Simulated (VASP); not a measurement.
```
CELL_PARAMETERS angstrom
      0.00000     2.01872     2.01872
      2.01872     0.00000     2.01872
      2.01872     2.01872     0.00000
ATOMIC_POSITIONS crystal
  V  0.00000 0.00000 0.00000
  N  0.50000 0.50000 0.50000
```

All values below come from PW91 GGA, VASP's PBE PAW potentials (set 64) (plane waves; VASP). Run with 520 eV cut-off, 15×15×15 Γ-centred mesh, first-order Methfessel-Paxton smearing of 0.10 eV, potentials V_sv N.

Give the stress tensor in GPa (positive for a compressed cell).

```
22.18   0.00   0.00
 0.00  22.18   0.00
 0.00   0.00  22.18
```
The pressure is its mean diagonal, 22.18 GPa.

The compound is VN in the rock salt structure, which distorts at low temperature. This cell is one point of a volume scan, at 0.94 of the reference volume. The run is not spin-polarised, so no magnetic state was tried. VASP warned that the highest band is occupied, so more bands are needed.
